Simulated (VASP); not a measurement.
```
CELL_PARAMETERS angstrom
      0.00000     3.69984     3.69984
      3.69984     0.00000     3.69984
      3.69984     3.69984     0.00000
ATOMIC_POSITIONS crystal
  K  0.25000 0.25000 0.25000
  K  0.75000 0.75000 0.75000
  S  0.00000 0.00000 0.00000
```

Level of theory: MS2 meta-GGA, VASP's PBE PAW potentials (set 64) (plane waves; VASP 6.6.1). Settings: 520 eV cut-off, 6×6×6 Γ-centred mesh, tetrahedra with Blöchl corrections, potentials K_sv S.

Question: Tabulate the total density of states (states/eV per cell) against energy (eV; zero at the valence-band maximum or, without a gap, the Fermi level).

Answer: 
(E (eV), DOS (states/eV)): (-9.97, 8.78); (-9.25, 0.00); (-8.65, 0.00); (-7.93, 0.00); (-7.33, 0.00); (-6.61, 0.00); (-5.89, 0.00); (-5.29, 0.00); (-4.57, 0.00); (-3.85, 0.00); (-3.25, 0.00); (-2.53, 0.00); (-1.81, 0.00); (-1.21, 0.00); (-0.49, 10.2); (0.11, 0.10); (0.83, 0.00); (1.55, 0.00); (2.15, 0.00); (2.87, 0.01); (3.47, 0.23); (4.19, 3.19); (4.91, 0.00); (5.51, 0.00); (6.22, 2.18)
Within 2 eV below the valence-band maximum the largest weight inside VASP's projection spheres is S p.

The compound is K2S in the antifluorite structure. It was relaxed first.
